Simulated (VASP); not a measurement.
A convergence study with VASP on Al (space group Fm-3m): a few settings are varied, all else stays as given below, so the limit is that of these other settings.

```yaml
crystal:
  lattice:
    - [0.00000, 2.03107, 2.03107]
    - [2.03107, 0.00000, 2.03107]
    - [2.03107, 2.03107, 0.00000]
  atoms:
    - { symbol: Al, position: [0.00000, 0.00000, 0.00000] }
```

Calculation: PBEsol GGA, VASP's PBE PAW potentials (set 64) (plane waves; VASP 6.6.1). The last row used: 300 eV cut-off, 22×22×22 Γ-centred mesh shifted by (0.5, 0.5, 0.5), Gaussian smearing of 0.10 eV, potentials Al.

```tsv
setting	E (eV/atom)	pressure (GPa)	irreducible k-points
2×2×2 mesh	-3.8764	-0.51	2
3×3×3 mesh	-4.1973	-2.90	6
4×4×4 mesh	-4.0300	-2.44	10
5×5×5 mesh	-4.0410	-2.93	19
6×6×6 mesh	___	___	28
7×7×7 mesh	___	___	44
8×8×8 mesh	-4.0875	-2.90	60
9×9×9 mesh	-4.0822	-2.74	85
10×10×10 mesh	-4.0862	-2.76	110
11×11×11 mesh	-4.0883	-2.68	146
12×12×12 mesh	-4.0822	-2.67	182
13×13×13 mesh	-4.0841	-2.62	231
15×15×15 mesh	-4.0829	-2.60	344
16×16×16 mesh	-4.0832	-2.62	408
18×18×18 mesh	-4.0845	-2.67	570
20×20×20 mesh	-4.0845	-2.71	770
22×22×22 mesh	-4.0835	-2.70	1012
```

### Question
Complete the blanks.

### Answer

- 6×6×6 mesh, E (eV/atom): -4.0756
- 6×6×6 mesh, pressure (GPa): -2.73
- 7×7×7 mesh, E (eV/atom): -4.0679
- 7×7×7 mesh, pressure (GPa): -3.20

Left out are rungs that failed or repeat a setting and relaxations that didn't move; long series are thinned to 24 rows.

The structure is a typed Al crystal (space group no. 225). The cell was not relaxed at this level.
